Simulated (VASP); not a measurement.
Level of theory: PBEsol GGA, VASP's PBE PAW potentials (set 64) (plane waves; VASP).

Input for VASP

**KPOINTS**
```
k-points along high-symmetry lines
15
Line-mode
Reciprocal
  0.000000   0.000000   0.000000 ! GAMMA
  0.500000   0.000000   0.500000 ! X

  0.500000   0.000000   0.500000 ! X
  0.625000   0.250000   0.625000 ! U

  0.375000   0.375000   0.750000 ! K
  0.000000   0.000000   0.000000 ! GAMMA

  0.000000   0.000000   0.000000 ! GAMMA
  0.500000   0.500000   0.500000 ! L

  0.500000   0.500000   0.500000 ! L
  0.500000   0.250000   0.750000 ! W

  0.500000   0.250000   0.750000 ! W
  0.500000   0.000000   0.500000 ! X
```

File POSCAR:
```
TaAl
1
   -0.0000000000     2.6170424153     2.6170424153
    2.6170424153    -0.0000000000     2.6170424153
    2.6170424153     2.6170424153     0.0000000000
Ta Al
1 1
Direct
  0.0000000000   0.0000000000   0.0000000000
  0.5000000000   0.5000000000   0.5000000000
```

### INCAR
```
SYSTEM=TaAl
PREC=Accurate; ENCUT=400; LREAL=.FALSE.
LASPH=.TRUE.; ICHARG=11
EDIFF=1E-7; NELM=100; ALGO=Normal
LMAXMIX=6
ISMEAR=0; SIGMA=0.05
GGA=PS
LWAVE=.FALSE.; LCHARG=.FALSE.; LORBIT=11
```

POTCAR, in this order: Ta_pv Al (PBE.64 set). Program: vasp_std. Read from the step before: CHGCAR.

The run wrote:

### OSZICAR
```
       N       E                     dE             d eps       ncg     rms          rms(c)
DAV:   1     0.521183891424E+02    0.52118E+02   -0.67228E+03  2020   0.953E+02
DAV:   2    -0.126900460177E+02   -0.64808E+02   -0.61994E+02  2330   0.225E+02
DAV:   3    -0.144963658412E+02   -0.18063E+01   -0.17053E+01  2493   0.336E+01
DAV:   4    -0.145243082517E+02   -0.27942E-01   -0.27761E-01  2517   0.395E+00
DAV:   5    -0.145247436389E+02   -0.43539E-03   -0.43520E-03  2434   0.442E-01
DAV:   6    -0.145247555992E+02   -0.11960E-04   -0.11957E-04  2549   0.652E-02
DAV:   7    -0.145247559992E+02   -0.39998E-06   -0.39940E-06  2578   0.976E-03
DAV:   8    -0.145247560164E+02   -0.17266E-07   -0.17355E-07  2061   0.161E-03
   1 F= -.14524756E+02 E0= -.14522735E+02  d E =-.404117E-02
```

File OUTCAR:
```
 val. band max:        6.0883867709   @ k =   0.0268   0.0268   0.0536

 cond. band min:       6.1254190059   @ k =   0.0357   0.0357   0.0357



 k-point     1 :       0.0000    0.0000    0.0000
  band No.  band energies     occupation
      1     -28.3774      2.00000
      2     -28.3774      2.00000
      3     -28.3774      2.00000
      4      -3.1850      2.00000
      5       5.4279      2.00000
      6       5.4279      2.00000
      7       5.4279      2.00000
      8       6.1490      0.43846
      9       6.1490      0.43842
     10      11.4388      0.00000
     11      11.4388      0.00000

 k-point     2 :       0.0357    0.0000    0.0357
  band No.  band energies     occupation
      1     -28.3789      2.00000
      2     -28.3780      2.00000
      3     -28.3780      2.00000
      4      -3.1498      2.00000
      5       5.3927      2.00000
      6       5.4388      2.00000
      7       5.4388      2.00000
      8       6.0723      1.83712
      9       6.1614      0.26093
     10      11.4607      0.00000
     11      11.4638      0.00000

 k-point     3 :       0.0714    0.0000    0.0714
  band No.  band energies     occupation
      1     -28.3835      2.00000
      2     -28.3797      2.00000
      3     -28.3797      2.00000
      4      -3.0449      2.00000
      5       5.2914      2.00000
      6       5.4718      2.00000
      7       5.4718      2.00000
      8       5.8564      2.00000
      9       6.1980      0.03066
     10      11.5215      0.00000
     11      11.5216      0.00000

 k-point     4 :       0.1071    0.0000    0.1071
  band No.  band energies     occupation
      1     -28.3909      2.00000
      2     -28.3824      2.00000
      3     -28.3824      2.00000
      4      -2.8725      2.00000
      5       5.1358      2.00000
      6       5.5286      2.00000
      7       5.5286      2.00000
      8       5.5363      2.00000
      9       6.2578      0.00012
     10      11.6052      0.00000
...
```

The density is held fixed in this step, so its total energy and stress have no physical meaning. The occupations come from the k-points of the path alone, not from an even mesh. The crystal is a metal, so the printed valence band maximum and conduction band minimum don't bound a gap. Unless said otherwise, spin-orbit coupling is left out, though it shifts the bands of the heavy elements here.

The structure was generated: TaAl was put into the rock salt type (Fm-3m), which need not be its known phase. It was relaxed first, which changed the volume by -42 %.
